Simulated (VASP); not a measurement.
# Ga4SbP3 (I-42m) in VASP: settings compared

The runs below take Ga4SbP3 through single point, with PBE, r2SCAN.

Everything below comes from runs of VASP 6.6.1. Logs are shortened: lines on timing, memory, paths and dates and some standing lists are left out, and cuts for length are marked.

## 1. The cell of the first run

It takes space group I-42m (No. 121, tetragonal). Conventional cell: a = 5.622 Å, b = 5.622 Å, c = 11.213 Å, α = 90.00°, β = 90.00°, γ = 90.00°. Within 3.2 Å of P (site symmetry -4) lie 4 Ga at 2.40 Å. Within 3.1 Å of P (site symmetry -42m) lie 4 Ga at 2.36 Å. Ga (site symmetry m) has 3 P at 2.36 to 2.40 Å and 1 Sb at 2.59 Å within 3.1 Å. Sb (site symmetry -42m) has 4 Ga at 2.59 Å within 3.4 Å.

## 2. Single point, PBE

Contents of INCAR:

```
SYSTEM = Ga4SbP3
ALGO = Normal
EDIFF = 1E-6
ENCUT = 520
GGA = PE
ISIF = 2
ISMEAR = -1
LASPH = .True.
LCHARG = .False.
LREAL = .False.
LWAVE = .False.
NBANDS = 46
NELM = 100
PREC = Accurate
SIGMA = 0.02
```

Contents of KPOINTS:

```
k-points
0
Gamma
  6 6 6
  0 0 0
```

Contents of POSCAR:

```
Ga4SbP3
1.0
   -2.8109217451      2.8109217451      5.6062601124
    2.8109217451     -2.8109217451      5.6062601124
    2.8109217451      2.8109217451     -5.6062601124
P Ga Sb
3 4 1
Direct
    0.2500000000      0.7500000000      0.5000000000
    0.5000000000      0.5000000000      0.0000000000
    0.7500000000      0.2500000000      0.5000000000
    0.8636678462      0.3989348045      0.0000000000
    0.1363321538      0.1363321538      0.5352669583
    0.3989348045      0.8636678462      0.0000000000
    0.6010651955      0.6010651955      0.4647330417
    0.0000000000      0.0000000000      0.0000000000
```

Potentials or basis: VASP PAW PBE potentials, release 64 (P, Ga_d, Sb).

Command:

```console
> cat potpaw_PBE.64/P/POTCAR potpaw_PBE.64/Ga_d/POTCAR potpaw_PBE.64/Sb/POTCAR > POTCAR
> mpirun -np 1 vasp_std > vasp.out
```

OUTCAR:

```text
SYSTEM = Ga4SbP3
   EDIFF = 1E-6
   ENCUT = 520
   GGA = PE
   ISIF = 2
   ISMEAR = -1
   LASPH = .True.
   LREAL = .False.
   NELM = 100
   PREC = Accurate

 ion  position               nearest neighbor table
   1  0.250  0.750  0.500-   5 2.40   6 2.40   7 2.40   4 2.40
   2  0.500  0.500  0.000-   4 2.36   5 2.36   6 2.36   7 2.36
   3  0.750  0.250  0.500-   5 2.40   4 2.40   7 2.40   6 2.40
   4  0.864  0.399  0.000-   2 2.36   1 2.40   3 2.40   8 2.59
   5  0.136  0.136  0.535-   2 2.36   1 2.40   3 2.40   8 2.59
   6  0.399  0.864  0.000-   2 2.36   3 2.40   1 2.40   8 2.59
   7  0.601  0.601  0.465-   2 2.36   1 2.40   3 2.40   8 2.59
   8  0.000  0.000  0.000-   5 2.59   4 2.59   6 2.59   7 2.59

  LATTYP: Found a body centered tetragonal cell.
 ALAT       =     5.6218434902
 C/A-ratio  =     1.9944561325

  Lattice vectors:

 A1 = (  -2.8109217451,   2.8109217451,   5.6062601124)
 A2 = (   2.8109217451,  -2.8109217451,   5.6062601124)
 A3 = (   2.8109217451,   2.8109217451,  -5.6062601124)

Analysis of symmetry for initial positions (statically):
=====================================================================
 Subroutine PRICEL returns:
 Original cell was already a primitive cell.

 Routine SETGRP: Setting up the symmetry group for a
 body centered tetragonal supercell.

 Subroutine GETGRP returns: Found  8 space group operations
 (whereof  8 operations were pure point group operations)
 out of a pool of 16 trial point group operations.

The static configuration has the point symmetry D_2d.

Analysis of symmetry for dynamics (positions and initial velocities):
=====================================================================
 Subroutine PRICEL returns:
 Original cell was already a primitive cell.

 Routine SETGRP: Setting up the symmetry group for a
 body centered tetragonal supercell.

 Subroutine GETGRP returns: Found  8 space group operations
 (whereof  8 operations were pure point group operations)
 out of a pool of 16 trial point group operations.

The dynamic configuration has the point symmetry D_2d.

 Subroutine INISYM returns: Found  8 space group operations
 (whereof  8 operations are pure point group operations),
[... 102 lines left out ...]
   ISPIN  =      1    spin polarized calculation?
   LNONCOLLINEAR =      F non collinear calculations
   LSORBIT =      F    spin-orbit coupling
   LASPH  =      T    aspherical Exc in radial PAW
   ENCUT  =  520.0 eV  38.22 Ry    6.18 a.u.  12.78 12.78 12.78*2*pi/ulx,y,z
   NELM   =    100;   NELMIN=  2; NELMDL= -5     # of ELM steps
   EDIFF  = 0.1E-05   stopping-criterion for ELM
   LREAL  =      F    real-space projection
   EDIFFG = 0.1E-04   stopping-criterion for IOM
   NSW    =      0    number of steps for IOM
   IBRION =     -1    ionic relax: 0-MD 1-quasi-New 2-CG
   NFREE  =      0    steps in history (QN), initial steepest desc. (CG)
   ISIF   =      2    stress and relaxation
   ISYM   =      2    0-nonsym 1-usesym 2-fastsym
   POTIM  = 0.5000    time-step for ionic-motion
   TEBEG  =    0.0;   TEEND  =   0.0 temperature during run
   PSTRESS=    0.0 pullay stress
   NELECT =      72.0000    total number of electrons
   NUPDOWN=      -1.0000    fix difference up-down
   EMIN   =  10.00;   EMAX   =-10.00  energy-range for DOS
   EFERMI =   0.00;   METHOD = LEGACY
   ISMEAR =    -1;   SIGMA  =   0.02  broadening in eV -4-tet -1-fermi 0-gaus
   EFERMI_NEDOS =   21; number of points for ismear=-14 and -15
   IALGO  =     38    algorithm
   IMIX   =      4    mixing-type and parameters
     AMIX     =   0.40;   BMIX     =  1.00
     AMIX_MAG =   1.60;   BMIX_MAG =  1.00
  volume/ion in A,a.u.               =      22.15       149.46
  Fermi-wavevector in a.u.,A,eV,Ry     =   1.212575  2.291435 20.005177  1.470339
  Thomas-Fermi vector in A             =   2.348055
   LORBIT       =      0    0 simple, 1 ext, 2 COOP (PROOUT), +10 PAW based schemes
   GGA     = PE    functional components
   LHFCALC =     F    Hartree Fock is set to
   AEXX    =    0.0000 exact exchange contribution
   IVDW    =     0    specifies the selected vdW correction
   LEPSILON=     F    determine dielectric tensor
   LRPA    =     F    only Hartree local field effects (RPA)
 non-spin polarized calculation
  energy-cutoff  :      520.00
  volume of cell :      177.19
 maximum number of plane-waves:      4798
 NGX is ok and might be reduce to    54
   NGX = 25   NGY = 25   NGZ = 25

 number of electron      72.0000013 magnetization

 Free energy of the ion-electron system (eV)
  ---------------------------------------------------
  ext. energy  EPLUGINS =         0.00000000
  ---------------------------------------------------
  free energy    TOTEN  =       -34.37139018 eV

  energy without entropy =      -34.37139018  energy(sigma->0) =      -34.37139018

 E-fermi :   5.2378     XC(G=0):  -9.6564

 val. band max:        4.8179104351   @ k =   0.0000   0.0000   0.0000
 cond. band min:       5.7046576788   @ k =   0.0000   0.0000   0.0000
 fundamental gap:      0.8867472437
 Fermi energy:         5.2378004554

 k-point     1 :       0.0000    0.0000    0.0000
  band No.  band energies     occupation
      1     -10.0305      2.00000
      2     -10.0083      2.00000
      3     -10.0042      2.00000
      4      -9.9295      2.00000
      5      -9.9295      2.00000
      6      -9.9294      2.00000
[... 1165 lines left out ...]
     45       9.0871      0.00000
     46       9.7837      0.00000

 [... further k-points ...]
[... 5 lines left out ...]
  --------------------------------------------------------------------------------------
  -------------------------------------------------------------------------------------
  Total        2.5621249      2.5621249      2.5230599      0.0000000     -0.0000000      0.0000000
  in kB       23.1675511     23.1675511     22.8143133      0.0000000     -0.0000000      0.0000000
  external PRESSURE =      23.0498052 kB  Pullay stress =       0.0000000 kB

 VOLUME and BASIS-vectors are now :
 -----------------------------------------------------------------------------
  energy-cutoff  :      520.00
  volume of cell :      177.19
      direct lattice vectors                 reciprocal lattice vectors
    -2.810921745  2.810921745  5.606260112     0.000000000  0.177877595  0.089186015
     2.810921745 -2.810921745  5.606260112     0.177877595  0.000000000  0.089186015
     2.810921745  2.810921745 -5.606260112     0.177877595  0.177877595  0.000000000

 POSITION                                       TOTAL-FORCE (eV/Angst)
 -----------------------------------------------------------------------------------
      2.81092      0.00000      2.80313         0.000000      0.000000      0.000000
      0.00000      0.00000      5.60626        -0.000000      0.000000     -0.000000
      0.00000      2.81092      2.80313         0.000000      0.000000      0.000000
     -1.30633      1.30633      7.07848         0.029834     -0.029834      0.037527
      1.50459      1.50459     -1.47222         0.029834      0.029834     -0.037527
      1.30633     -1.30633      7.07848        -0.029834      0.029834      0.037527
      1.30633      1.30633      4.13404        -0.029834     -0.029834     -0.037527
      0.00000      0.00000      0.00000         0.000000      0.000000      0.000000
 -----------------------------------------------------------------------------------
    total drift:                                0.000009      0.000009      0.000003

  FREE ENERGIE OF THE ION-ELECTRON SYSTEM (eV)
  ---------------------------------------------------
  free  energy   TOTEN  =       -34.3713901764 eV

  energy  without entropy=      -34.3713901764  energy(sigma->0) =      -34.37139018
```

OSZICAR:

```text
N       E                     dE             d eps       ncg     rms          rms(c)
DAV:   1     0.641272367666E+03    0.64127E+03   -0.32342E+04  2994   0.224E+03
DAV:   2     0.687788522114E+02   -0.57249E+03   -0.55149E+03  2936   0.601E+02
DAV:   3    -0.288544143562E+02   -0.97633E+02   -0.95214E+02  3170   0.173E+02
DAV:   4    -0.350355101729E+02   -0.61811E+01   -0.61361E+01  3488   0.433E+01
DAV:   5    -0.352272033634E+02   -0.19169E+00   -0.19152E+00  3918   0.753E+00    0.800E+00
DAV:   6    -0.344385089562E+02    0.78869E+00   -0.15692E+00  4050   0.121E+01    0.499E+00
DAV:   7    -0.343711227682E+02    0.67386E-01   -0.74346E-01  3126   0.329E+00    0.195E+00
DAV:   8    -0.343698867735E+02    0.12360E-02   -0.12115E-01  3638   0.321E+00    0.488E-01
DAV:   9    -0.343707708232E+02   -0.88405E-03   -0.18520E-02  3808   0.156E+00    0.133E-01
DAV:  10    -0.343710219383E+02   -0.25112E-03   -0.23311E-03  3312   0.360E-01    0.578E-02
DAV:  11    -0.343713680222E+02   -0.34608E-03   -0.59287E-04  3742   0.102E-01    0.223E-02
DAV:  12    -0.343713831123E+02   -0.15090E-04   -0.34830E-05  3380   0.339E-02    0.146E-02
DAV:  13    -0.343713899093E+02   -0.67969E-05   -0.20264E-05  2626   0.184E-02    0.400E-03
DAV:  14    -0.343713901764E+02   -0.26712E-06   -0.18466E-06  2590   0.116E-02
   1 F= -.34371390E+02 E0= -.34371390E+02  d E =-.726902E-11
```

stdout:

```text
POSCAR found type information on POSCAR P GaSb
 POSCAR found :  3 types and       8 ions
 scaLAPACK will be used
 LDA part: xc-table for (Slater+PW92), standard interpolation
 POSCAR, INCAR and KPOINTS ok, starting setup
 FFT: planning ... GRIDC
 FFT: planning ... GRID_SOFT
 FFT: planning ... GRID
 WAVECAR not read
 entering main loop
```

It took 5.7 min on 1 thread of AMD EPYC 9R14 (Zen 4), shared host; peak memory 0.48 GiB.

What came out:

```
Free energy            : -34.3714 eV
Pressure               : 2.3 GPa
Largest force          : 0.056 eV/Å
Band gap on the k mesh : 0.89 eV
```

Forces on the atoms (eV/Å):
```
P    0.000  0.000  0.000
P    0.000  0.000  0.000
P    0.000  0.000  0.000
Ga   0.030 -0.030  0.038
Ga   0.030  0.030 -0.038
Ga  -0.030  0.030  0.038
Ga  -0.030 -0.030 -0.038
Sb   0.000  0.000  0.000
```

Caveat: spin-orbit coupling is left out, which moves the levels of the heavy elements. A k mesh can miss the band edges.

(Continued in part 2 of 2.)
